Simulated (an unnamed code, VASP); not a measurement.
# Cross-check of Cu2Ru (Cu-Ru-Cu stack, (111) layers) between VASP and the unnamed code, part 2 of 2

Wanted: the spread between two codes on one cell, functional and k mesh. The cell is taken from a series of runs on this material, whose earlier steps may have relaxed, scaled, displaced or heated it; both programs get it as it stands.

VASP 6.6.1 and the unnamed code.

So far: Set-up; VASP: zone-centre phonons, PBEsol.

### 3. The unnamed code: zone-centre phonons, PBEsol

Level of this step: the unnamed code beside VASP: Kohn-Sham DFT, plane waves, PBEsol (unnamed code).

The unnamed code runs on its PAW soft_1 files.

The same cell, functional, mesh and smearing now go to the unnamed code, which takes its cutoff from its data sets.

Input file input.yaml:

```yaml
crystal:
  lattice:
    - [2.5571890701, 0.0, 0.0]
    - [-1.278594535, 2.214590697, 0.0]
    - [0.0, 0.0, 32.5290788497]
  atoms:
    - { symbol: Cu, position: [0.0, 0.0, 0.1699285736] }
    - { symbol: Ru, position: [0.3333333333, 0.6666666667, 0.2361662325] }
    - { symbol: Cu, position: [0.6666666667, 0.3333333333, 0.3024038915] }
  periodic: [true, true, false]
kpoints:
  mp_grid: { grid: [8, 8, 1] }
hamiltonian:
  xc: pbesol
  pseudopotentials: { kind: paw, paw: { folder: soft_1 }, xc_functional: pbe }
scf:
  occupations: { method: methfessel_paxton, width: 0.2 }
output:
  eigenvalues: true
phonons:
  method: dfpt
  qmesh: [2, 2, 1]
  temperatures: { t_max: 1000, t_step: 50 }
  qpath:
    path:
      - [0.0, 0.0, 0.0]
      - [0.5, 0.0, 0.0]
      - [0.33333333, 0.33333333, 0.0]
      - [0.0, 0.0, 0.0]
    npoints: 10
```

On the command line:

```bash
$ dft run input.yaml --threads 8 --pin off --max-ram 20480MiB --backend cpu --events-out ev --progress --plain --runs-dir out
```

Numbers of over 12 decimals in the logs are rounded to 6 here.

Log:

```text
Warning: crystal.symmetry: narrowed to the stabiliser of the run's FFT grids — unitary ops 12 → 6. A phonons.method: dfpt run fills in the rows of the dynamical matrix that it does not solve by its symmetry operations, which is exact only for operations that map its FFT grids onto themselves: filled in by any other, the frequencies could depend on the order in which like atoms are typed, or, by more than the grids' own error, on where the crystal sits among the grids' points. Excluded: 6 operations. The run can therefore solve more perturbations, solve them on more k-points, or both, and cost more. [rest of the remark cut]
Engine: dft, aarch64-unknown-linux-gnu
Pseudopotentials: kind: paw
Pseudopotential: Cu, paw, valence charge 19, recommended cutoff 420 eV (normal), soft_1/Cu.paw
Pseudopotential: Ru, paw, valence charge 16, recommended cutoff 420 eV (normal), soft_1/Ru.paw
Functional definition: PBEsol
  exchange = pbesol_x
  correlation = pbesol_c
Crystal: 3 atoms, lattice volume = 184.216 Å³
Basis set: ecut = 420 eV, 3703 PW (Γ), exchange–correlation on 36×36×450 points (8 copies of the dense FFT grid, shifted against one another)
Bands: 33, of which v1, the nominal top of the filled ones, is band 27 counted from 1 (26 counted from 0)
Symmetry: 12 space group operations
k-points: 10 of 64 (irreducible under 6 space group operations, time reversal used)
Non-local potential: Cu, projectors of the file, l = 0: 3, l = 1: 2, l = 2: 3, l = 3: 1
Non-local potential: Ru, projectors of the file, l = 0: 3, l = 1: 2, l = 2: 2, l = 3: 1
PAW form: soft (Blöchl's): semilocal exchange-correlation on the pseudo side does not see the compensation charge
PAW frozen core: Cu, regenerated for the run's functional, and the local potential with it (the file was generated under x = pbe(κ = 0.804, μ = 0.219515), c = pbe(β = 0.066725))
PAW frozen core: Ru, regenerated for the run's functional, and the local potential with it (the file was generated under x = pbe(κ = 0.804, μ = 0.219515), c = pbe(β = 0.066725))
PAW one-centre angular grid: Cu, 590 points (default); XC on 64 Gauss nodes
PAW one-centre angular grid: Ru, 590 points (default); XC on 64 Gauss nodes
Initial density: superposition of atomic densities (neutral atoms: chi_scale 0, normalization atom)
Initial wavefunctions: pseudopotential atomic-orbital guess
Functional: x = pbesol(κ = 0.804, μ = 0.123457), c = pbesol(β = 0.046)
SCF iter   1: F=—  HF=-18995.798990 eV  |F-HF|=—  |Δ(HF+E_count)|=         —  Δρ=1.64e-1  dr2=4.57e1  ethr=3.10e-3  ⟨swp⟩=15.0  Hψ=2538  notcnv=0
preconditioner: auto → LDOS  [metal: Δε(μ)=0.054 eV  Ē_g=6.682 eV  σ=0.200 eV  W_gap=0.22  n_scr=22 (ndim 8)  ℏωp=15.0 eV  f_vac=0.753  D(μ)=6.61/eV (n_scr^D=26)  β→1.0]
SCF iter   2: F=—  HF=-18997.679412 eV  |F-HF|=—  |Δ(HF+E_count)|=    1.88e0  S|Δr|=    0.00e0  Δρ=1.31e-1  dr2=2.83e1  ethr=3.10e-3  ⟨swp⟩=4.3  Hψ=1093  notcnv=0  defer=6
SCF iter   3: F=—  HF=-18992.334546 eV  |F-HF|=—  |Δ(HF+E_count)|=    5.34e0  S|Δr|=    0.00e0  Δρ=3.89e-2  dr2=6.81e0  ethr=3.10e-3  ⟨swp⟩=3.2  Hψ=938  notcnv=0  defer=10
SCF iter   4: F=—  HF=-18992.092998 eV  |F-HF|=—  |Δ(HF+E_count)|=   2.42e-1  S|Δr|=    0.00e0  Δρ=1.04e-2  dr2=1.14e0  ethr=3.10e-3  ⟨swp⟩=3.3  Hψ=724  notcnv=0  defer=8
SCF iter   5: F=—  HF=-18991.998977 eV  |F-HF|=—  |Δ(HF+E_count)|=   9.40e-2  S|Δr|=    0.00e0  Δρ=4.68e-3  dr2=3.77e-2  ethr=2.10e-3  ⟨swp⟩=3.0  Hψ=542  notcnv=0  defer=8
SCF iter   6: F=—  HF=-18992.003466 eV  |F-HF|=—  |Δ(HF+E_count)|=   4.49e-3  S|Δr|=    0.00e0  Δρ=2.04e-3  dr2=1.38e-2  ethr=6.98e-5  ⟨swp⟩=3.7  Hψ=773  notcnv=0  defer=8
SCF iter   7: F=—  HF=-18992.005807 eV  |F-HF|=—  |Δ(HF+E_count)|=   2.34e-3  S|Δr|=    0.00e0  Δρ=7.27e-4  dr2=3.26e-3  ethr=2.56e-5  ⟨swp⟩=2.9  Hψ=556  notcnv=0  defer=8
SCF iter   8: F=—  HF=-18992.005677 eV  |F-HF|=—  |Δ(HF+E_count)|=   1.30e-4  S|Δr|=    0.00e0  Δρ=3.17e-4  dr2=1.37e-4  ethr=6.03e-6  ⟨swp⟩=2.2  Hψ=462  notcnv=0  defer=8
SCF iter   9: F=—  HF=-18992.005670 eV  |F-HF|=—  |Δ(HF+E_count)|=   7.32e-6  S|Δr|=    0.00e0  Δρ=7.08e-5  dr2=3.90e-5  ethr=2.53e-7  ⟨swp⟩=3.6  Hψ=745  notcnv=0  defer=8
SCF iter  10: F=—  HF=-18992.005674 eV  |F-HF|=—  |Δ(HF+E_count)|=   4.05e-6  S|Δr|=    0.00e0  Δρ=2.36e-5  dr2=3.89e-6  ethr=7.22e-8  ⟨swp⟩=1.9  Hψ=414  notcnv=0  defer=8
SCF iter  11: F=—  HF=-18992.005569 eV  |F-HF|=—  |Δ(HF+E_count)|=   1.04e-4  S|Δr|=    0.00e0  Δρ=7.55e-6  dr2=6.96e-8  ethr=7.21e-9  ⟨swp⟩=2.6  Hψ=584  notcnv=0  defer=8
SCF iter  12: F=—  HF=-18992.005570 eV  |F-HF|=—  |Δ(HF+E_count)|=   1.12e-7  S|Δr|=    0.00e0  Δρ=2.28e-6  dr2=9.30e-9  ethr=1.29e-10  ⟨swp⟩=3.8  Hψ=789  notcnv=0  defer=8
SCF iter  13: F=—  HF=-18992.005570 eV  |F-HF|=—  |Δ(HF+E_count)|=   8.23e-9  S|Δr|=    0.00e0  Δρ=1.12e-6  dr2=2.11e-9  ethr=1.72e-11  ⟨swp⟩=2.6  Hψ=554  notcnv=0  defer=8
SCF iter  14: F=—  HF=-18992.005570 eV  |F-HF|=—  |Δ(HF+E_count)|=   2.35e-9  S|Δr|=    0.00e0  Δρ=7.53e-7  dr2=5.57e-10  ethr=3.90e-12  ⟨swp⟩=4.0  Hψ=849  notcnv=0  defer=8
SCF iter  15: F=—  HF=-18992.005570 eV  |F-HF|=—  |Δ(HF+E_count)|=   1.58e-9  S|Δr|=    0.00e0  Δρ=2.34e-7  dr2=5.04e-11  ethr=1.03e-12  ⟨swp⟩=2.9  Hψ=545  notcnv=0  defer=8
SCF iter  16: F=-18992.005570 eV  HF=-18992.005570 eV  |F-HF|=0.00e0  |Δ(HF+E_count)|=  2.04e-10  S|Δr|=    0.00e0  Δρ=1.65e-8  dr2=5.96e-13  ethr=1.00e-12  ⟨swp⟩=21.3  Hψ=2721  notcnv=0
SCF 1 converged in 16 iterations: F = -18992.005570 eV  dr2 = 5.96e-13
  greatest PAW one-centre occupation: 1.000 electrons in one spin orbital (limit 2), on the Cu atom at site 2 (counted from 0), in its partial waves of l = 0
phonons: the bands overlap, so this run is a metal and interpolates without the dipole-dipole term. If the crystal is really an insulator or semiconductor, its LO-TO splitting is missing
NSCF: frozen V_eff on 10 k-points
WARN: eigensolver did not converge (k=4): 1 band(s) unlocked after 2 eigensolves, warm-restarted (20 sweeps on the last) at ethr=2.53e-12 eV (storage-precision floor; scheduled 1.00e-12 eV) (lowest unlocked band 32, counted from 0; max residual 1.26e-2 eV among the unlocked bands, 1.26e-2 eV over every band; other slots of this pass that fall short are told together in one closing line; warning suppressed until the next SCF loop or pass starts)
WARN: eigensolver did not converge in 3 slots of this pass, the one above among them; of largest residual over every band (k=4): 1 band(s) unlocked (lowest unlocked band 32, counted from 0; max residual 1.26e-2 eV among the unlocked bands, 1.26e-2 eV over every band); of lowest unlocked band (k=4): band 32
NSCF: frozen V_eff on 21 k-points
DFPT response loops at q = (0, 0, 0) (fractional): preconditioner auto → none (partly filled bands, converged f_vac=0.755); β = 0.50; Broyden in place of MSR1
NSCF: frozen V_eff on 42 k-points
DFPT response loops at q = (0, -0.5, 0) (fractional): mixed as the last ones told, above
SCF converged after 16 iterations
Stability not checked: this state was not tested for a lower state beside it, because cold or Methfessel-Paxton smearing, or corrected tetrahedra, fill the levels in a way that the test cannot read (fill_not_monotonic; see scf.lower_state_search)
Free energy (F): -18992.005570 eV
Harris-Foulkes:  -18992.005570 eV  (|F-HF|=0.00e0)
Internal energy: -18992.000291 eV  (E = F + TS)
E sigma→0 (E₀):  -18992.004250 eV
Entropy (-TS):   -0.005279 eV (-1.760 meV/atom)
Fermi energy:    -5.366890 eV
--- Per-component energies (eV) ---
  E_band       = -2055.003529
  E_kinetic    = 984.565566
  E_local      = -290709.529659  (includes V_loc(G=0)·N_el)
  E_nonlocal   = 2201.446557
  E_hartree    = 143814.483067
  E_xc         = -304.719153
  E_vxc        = -390.224229  (∫ρ·V_xc dr)
  E_paw        = -6999.685941  (= ΣΔE_a)
  E_vpaw       = -1770.230512  (= ΣTr[D̂ρ^β])
  E_aug_tail   = 0.002428  (compensation charges beyond the density's cutoff)
  E_ewald      = 132020.771141
  E_core_change = 0.665702  (= ΣΔE_core)
  E_smearing   = -0.005279  (= −TS)
  E_closure    = -0.000000  (closes the sum)
  Σ components = -18992.005570   (vs F -18992.005570, Δ=0.00e0)
--- Band table (eV; the first three rows and the last of 10) ---
  k-point 0: bands = [... 23 lower, -7.1377, -7.1377, -6.9003, -6.9003, -6.2985, -5.0032, -4.5052, -4.5052, ... 2 higher]
  k-point 1: bands = [... 23 lower, -7.5415, -7.2109, -7.2007, -6.6804, -5.7823, -5.4912, -4.6236, -3.1547, ... 2 higher]
  k-point 2: bands = [... 23 lower, -7.2994, -7.2618, -6.9858, -5.9825, -5.4220, -4.8925, -4.0706, -1.2271, ... 2 higher]
  k-point 9: bands = [... 23 lower, -6.6090, -6.4201, -6.2637, -5.2918, -1.4386, -0.5236, -0.2487, 0.9763, ... 2 higher]
--- Phonons (Γ-DFPT): 6 representative perturbations + reference (Σ response iterations 29) ---
  ASR residual: 5.762e-5 → 0.000e0 eV/Å²; symmetrization residual: 1.371e-5 eV/Å²
  The last average, over the group as it would stand without the narrowing to the FFT grids, took up to 1.154e-5 eV/Å² of the zone centre's force constants
  ASR residual per site (eV/Å²): 5.76e-5 5.37e-5 3.47e-5
  Γ frequencies (cm⁻¹): 0.00 0.00 0.00 77.29 77.29 111.57 111.57 154.10 212.56
--- Phonons (arbitrary-q DFPT): 2 irreducible q on the 2×2×1 mesh ---
  q = [0.0000, 0.0000, 0.0000] (star 1, of the zone-centre solve; hermiticity 2.93e-6, symmetrization 5.18e-11, taken by the last average 1.23e-6): 0.00 0.00 0.00 77.29 77.29 111.57 111.57 154.10 212.56
  q = [0.0000, -0.5000, 0.0000] (star 3, 9 solved perturbations on 21 of 64 k-point pairs; hermiticity 3.33e-6, symmetrization 7.59e-10, taken by the last average 1.15e-6): -138.89 -16.90 13.85 141.42 153.07 162.54 175.91 208.74 208.78
  sum rule: each row above includes the acoustic sum rule's correction from the zone centre's row sums; it moved no ω² by more than (0.50 cm⁻¹)²
  mesh force constants: q→R imaginary residual 3.69e-17; ASR residual 5.762e-5 → 0.000e0 eV/Å²; symmetrization residual 2.665e-15 eV/Å²
  interpolated dispersion: 31 rows × 9 modes
  density of states and harmonic sums: on the 28×28×1 q-mesh, interpolated from the force constants of a 2×2×1 supercell (no non-analytic term)
  largest difference from the sums on the solved wave vectors: F 2.89e-2 eV, S 4.63e-5 and C_V 1.29e-5 eV/K
  zero-point energy: 0.062995 eV/cell   skipped modes (ω ≤ 0): 165, of them read as no rigid motion or as one in doubt: 162 (2.097e0 modes/cell left out, lowest -138.89 cm⁻¹)   left out of the sums: 2.33e-1 of the cell's modes: C_V's classical limit lies that fraction below 3 k_B per atom; for a crystal, a wire or a layer, F and S can be off by more, and a phonons.interpolated_qmesh denser along its periods is the remedy for the sampling
```

Elapsed: 44 s, on 8 threads of Arm Neoverse V1, shared host; peak memory 1.1 GiB.

The column dr2 measures how far the density is from self-consistency, as an energy; F and HF (Harris–Foulkes) agree once it is small.

### 4. Differences

Known differences besides the potentials themselves: the unnamed code cuts the interaction across the vacuum, VASP repeats the sheet without a dipole correction; VASP's run holds the zone centre alone; the data sets hold 54 valence electrons in the unnamed code (on its PAW soft_1 files) and 36 in VASP; the cutoff is 420 eV in the unnamed code and 600 eV in VASP; the unnamed code makes its cores anew for this functional, VASP keeps those of its PBE data sets. Total energies have different zeros and are not compared.

Compared:

| quantity | unnamed code | VASP | difference |
| --- | --- | --- | --- |
| optical mode 1 to 2 (cm⁻¹) | 77.3 | 78.7 | -1.78 % |
| optical mode 3 to 4 (cm⁻¹) | 111.6 | 111.8 | -0.22 % |
| optical mode 5 (cm⁻¹) | 154.1 | 154.6 | -0.32 % |
| optical mode 6 (cm⁻¹) | 212.6 | 213.4 | -0.38 % |

Modes are paired by rising frequency, not by their patterns, so a pair may set unlike modes beside each other; they are those without the splitting of longitudinal modes. Where the cell holds vacuum, a pressure given here is an average over it and none of the material.

### 5. What came out

* r.m.s. difference of the optical zone-centre modes, each program's sorted by frequency (zone-centre phonons, PBEsol): 0.91 cm⁻¹
* difference in optical mode 1 to 2 (zone-centre phonons, PBEsol): -1.8 %

The r.m.s. difference of the optical zone-centre modes, each program's sorted by frequency is 0.91 cm⁻¹ (zone-centre phonons, PBEsol). The data sets hold unlike numbers of valence electrons (54 in the unnamed code and 36 in VASP), so part of the differences may come from the potentials. Among the rows given in per cent, the largest difference of the zone-centre phonons, PBEsol pair is in optical mode 1 to 2, -1.8 %. How closely two codes agree says nothing of how well the functional describes the real material.

[Lines on the potential files, build, host, timing and source positions are cut from VASP's logs without a mark.]

[Logs are printed without paths, hosts, clocks, repeated set-up lines and the standing remarks that a program may print on its own settings, such as how far it seeks lower states.]

[Hosts, paths, dates, database ids (printed as entryN), source tags and the programs' standing remarks are cut or masked in the printed files.]

[VASP runs that did not converge can be left out without a line of their own.]
